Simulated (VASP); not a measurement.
Computed with r2SCAN meta-GGA, VASP's PBE PAW potentials (set 64) (plane waves; VASP).

VASP ran on this input.

**KPOINTS**
```
Automatic mesh
0
Gamma
8 8 8
0 0 0
```

### POSCAR
```
KCl
1
   -0.0000000000     2.8779030756     2.8779030756
    2.8779030756     0.0000000000     2.8779030756
    2.8779030756     2.8779030756    -0.0000000000
K Cl
1 1
Direct
  0.0000000000   0.0000000000   0.0000000000
  0.5000000000   0.5000000000   0.5000000000
```

**INCAR**
```
# general
SYSTEM   =  KCl
PREC     =  Accurate
ENCUT    =  480
LREAL    =  .False.
LASPH    =  .True.

# electronic loop
EDIFF    =  1E-7
NELM     =  100
ALGO     =  Normal
LMIXTAU  =  .True.

# smearing
ISMEAR   =  0
SIGMA    =  0.05

# functional
METAGGA  =  R2SCAN

# ions
IBRION   =  2
NSW      =  40
ISIF     =  3
EDIFFG   =  -0.01
PSTRESS  =  100

# output
LWAVE    =  .False.
LCHARG   =  .False.
```

POTCAR, in this order: K_sv Cl (PBE.64 set). Program: vasp_std.

Output

**OSZICAR**
```
       N       E                     dE             d eps       ncg     rms          rms(c)
DAV:   1     0.920657261635E+02    0.92066E+02   -0.74821E+03   696   0.120E+03
DAV:   2    -0.148883113769E+02   -0.10695E+03   -0.99621E+02   896   0.300E+02
DAV:   3    -0.202181625418E+02   -0.53299E+01   -0.53045E+01   912   0.610E+01
DAV:   4    -0.204329325929E+02   -0.21477E+00   -0.21451E+00  1184   0.111E+01
DAV:   5    -0.204346711333E+02   -0.17385E-02   -0.17384E-02   904   0.112E+00    0.488E+00
DAV:   6    -0.161183870657E+02    0.43163E+01   -0.19245E+00   928   0.147E+01    0.410E+00
DAV:   7    -0.160867888472E+02    0.31598E-01   -0.39095E-01  1284   0.734E+00    0.133E+00
DAV:   8    -0.158191235406E+02    0.26767E+00   -0.41962E-01   728   0.783E+00    0.133E+00
DAV:   9    -0.161077987675E+02   -0.28868E+00   -0.28072E-01   820   0.613E+00    0.839E-01
DAV:  10    -0.160994016648E+02    0.83971E-02   -0.10048E-02   864   0.108E+00    0.586E-01
DAV:  11    -0.161023222235E+02   -0.29206E-02   -0.71172E-02   700   0.368E+00    0.174E-01
DAV:  12    -0.161220565106E+02   -0.19734E-01   -0.22542E-02   704   0.212E+00    0.150E-01
DAV:  13    -0.161367280345E+02   -0.14672E-01   -0.36443E-03   716   0.907E-01    0.150E-01
DAV:  14    -0.161480202326E+02   -0.11292E-01   -0.42645E-03   700   0.901E-01    0.489E-02
DAV:  15    -0.161481851072E+02   -0.16487E-03   -0.73080E-04   776   0.331E-01    0.214E-02
DAV:  16    -0.161482577306E+02   -0.72623E-04   -0.43751E-05   888   0.942E-02    0.101E-02
DAV:  17    -0.161482633498E+02   -0.56192E-05   -0.45060E-06   912   0.246E-02    0.409E-03
DAV:  18    -0.161482640280E+02   -0.67825E-06   -0.12079E-06   864   0.137E-02    0.317E-03
DAV:  19    -0.161482634041E+02    0.62396E-06   -0.23306E-06   768   0.220E-02    0.457E-03
DAV:  20    -0.161482653960E+02   -0.19920E-05   -0.77007E-07   772   0.124E-02    0.113E-03
DAV:  21    -0.161482656778E+02   -0.28177E-06   -0.47806E-08   664   0.257E-03    0.633E-04
DAV:  22    -0.161482657024E+02   -0.24620E-07   -0.28628E-08   572   0.200E-03
   1 F= -.13172848E+02 E0= -.13172848E+02  d E =-.131728E+02
```

File OUTCAR:
```
------------------------ aborting loop because EDIFF is reached ----------------------------------------
  FORCE on cell =-STRESS in cart. coord.  units (eV):
  Direction    XX          YY          ZZ          XY          YZ          ZX
  --------------------------------------------------------------------------------------
  Total        2.9694429      2.9694429      2.9694429      0.0000000      0.0000000      0.0000000
  in kB       99.7992046     99.7992046     99.7992046      0.0000000      0.0000000      0.0000000
  external PRESSURE =      -0.2007954 kB  Pullay stress =     100.0000000 kB
  volume of cell :       47.67
      direct lattice vectors                 reciprocal lattice vectors
     0.000000000  2.877903076  2.877903076    -0.173737609  0.173737609  0.173737609
     2.877903076  0.000000000  2.877903076     0.173737609 -0.173737609  0.173737609
     2.877903076  2.877903076  0.000000000     0.173737609  0.173737609 -0.173737609
  FREE ENERGIE OF THE ION-ELECTRON SYSTEM (eV)
  ---------------------------------------------------
  free  energy   TOTEN  =       -16.1482657024 eV

  energy  without entropy=      -16.1482657024  energy(sigma->0) =      -16.14826570
  enthalpy is  TOTEN    =       -13.1728482694 eV   P V=        2.9754174330

 reached required accuracy - stopping structural energy minimisation
```
(Selected blocks of OUTCAR.)

OUTCAR:
```
 val. band max:       -0.9441780301   @ k =   0.0000   0.0000   0.0000

 cond. band min:       5.6598198471   @ k =   0.5000   0.5000   0.0000


 Fermi energy:        -0.6342433452

 k-point     1 :       0.0000    0.0000    0.0000
  band No.  band energies     occupation
      1     -28.6840      2.00000
      2     -14.0063      2.00000
      3     -11.3716      2.00000
      4     -11.3716      2.00000
      5     -11.3716      2.00000
      6      -0.9442      2.00000
      7      -0.9442      2.00000
      8      -0.9442      2.00000
      9       6.0178      0.00000
     10       8.0436      0.00000
     11       8.0436      0.00000
     12       8.0436      0.00000

 k-point     2 :       0.1250    0.0000    0.0000
  band No.  band energies     occupation
      1     -28.6780      2.00000
      2     -14.0657      2.00000
      3     -11.3735      2.00000
      4     -11.3735      2.00000
      5     -11.2957      2.00000
      6      -1.2322      2.00000
      7      -1.0438      2.00000
      8      -1.0438      2.00000
      9       6.4898      0.00000
     10       7.9390      0.00000
     11       8.3088      0.00000
     12       8.3088      0.00000

 k-point     3 :       0.2500    0.0000    0.0000
  band No.  band energies     occupation
      1     -28.6633      2.00000
      2     -14.1984      2.00000
      3     -11.3782      2.00000
      4     -11.3782      2.00000
      5     -11.1215      2.00000
      6      -1.8368      2.00000
      7      -1.2703      2.00000
      8      -1.2703      2.00000
      9       7.3356      0.00000
     10       8.1743      0.00000
     11       9.0651      0.00000
     12       9.0651      0.00000

 k-point     4 :       0.3750    0.0000    0.0000
  band No.  band energies     occupation
      1     -28.6486      2.00000
      2     -14.3191      2.00000
      3     -11.3826      2.00000
      4     -11.3826      2.00000
      5     -10.9561      2.00000
      6      -2.3585      2.00000
...
```

The compound is KCl in the rock salt structure. It was relaxed first under an external pressure of 10 GPa. At this pressure real KCl takes the CsCl structure, so the rock salt phase here is not the stable one; the cell's symmetry holds it in place.
